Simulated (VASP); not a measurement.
MoP (space group P-6m2): the measured cell of entry 1539074 of the Crystallography Open Database is

```yaml
crystal:
  lattice:
    - [3.22300, 0.00000, 0.00000]
    - [-1.61150, 2.79120, 0.00000]
    - [0.00000, 0.00000, 3.19100]
  atoms:
    - { symbol: Mo, position: [0.00000, 0.00000, 0.00000] }
    - { symbol: P, position: [0.33333, 0.66667, 0.50000] }
```

The numbers are results of r2SCAN+rVV10, VASP's PBE PAW potentials (set 64) (plane waves; VASP), not measurements. Run with 400 eV cut-off, 15×15×13 Γ-centred mesh, tetrahedra with Blöchl corrections, potentials Mo_sv P.

The calculation is for a static lattice at zero pressure; the measurement, whose temperature isn't given here, holds thermal and zero-point expansion. The entry's conditions were not checked, so it may have been measured under pressure.

### Question
How far does the relaxed conventional cell lie from the measured one?

### Answer

|  | measured | computed | difference |
|---|---|---|---|
| a (Å) | 3.223 | 3.226 | +0.1 % |
| c (Å) | 3.191 | 3.179 | -0.4 % |
| V (Å³/atom) | 14.35 | 14.33 | -0.2 % |

The structure comes from a measured MoP entry (P-6m2) of the Crystallography Open Database, whose conditions weren't checked. It was relaxed first. Symmetry was kept, so distortions that lower it aren't found. The electron count is odd and the run is not spin-polarised, which forces a metal.
